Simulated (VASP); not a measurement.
A run of VASP 6.6.1:

POSCAR

```
AlBSb2
1.0
    2.0351800968      1.1750117768      6.7555684082
   -2.0351800968      1.1750117768      6.7555684082
    0.0000000000     -2.3500235535      6.7555684082
B Al Sb
1 1 2
Direct
    0.9985247746     -0.0014752254     -0.0014752254
    0.4993141293      0.4993141293      0.4993141293
    0.3668779811      0.3668779811      0.3668779811
    0.8852831148      0.8852831148      0.8852831148
```

File INCAR.step1:

```
SYSTEM = AlBSb2
  PREC = Accurate
  ENCUT = 520
  ISMEAR = -1
  SIGMA = 0.02
  LREAL = .FALSE.
  LASPH = .TRUE.
  NELM = 100
  NBANDS = 16
  GGA = PE
  ALGO = Normal
  EDIFF = 1E-4
  LWAVE = .TRUE.
  LCHARG = .FALSE.
```

File INCAR.step2:

```
SYSTEM = AlBSb2
  PREC = Accurate
  ENCUT = 520
  EDIFF = 1E-6
  ISMEAR = -1
  SIGMA = 0.02
  LREAL = .FALSE.
  LASPH = .TRUE.
  NELM = 100
  ALGO = Normal
  ISIF = 2
  LWAVE = .FALSE.
  LCHARG = .FALSE.
  METAGGA = R2SCAN
  LMIXTAU = .TRUE.
  NBANDS = 16
  ISTART = 1
```

Contents of KPOINTS:

```
Automatic mesh
0
G
  8 8 8
  0 0 0
```

Potentials or basis: VASP PAW PBE potentials, release 64 (B, Al, Sb).

Run with:

```sh
$ cat potpaw_PBE.64/B/POTCAR potpaw_PBE.64/Al/POTCAR potpaw_PBE.64/Sb/POTCAR > POTCAR
$ cp INCAR.step1 INCAR
$ mpirun -np 1 vasp_std > vasp.out
$ cp INCAR.step2 INCAR
$ mpirun -np 1 vasp_std > vasp.out
```

Hardware: 1 thread of Intel(R) Xeon(R) Platinum 8488C (Sapphire Rapids) (shared host).

Q: How long does it take, and how much memory?

A: Wall time 12 min on 1 thread of Intel(R) Xeon(R) Platinum 8488C (Sapphire Rapids), with other jobs on the host, peak memory 0.47 GiB. Counts: scf iterations 10, k points 65.
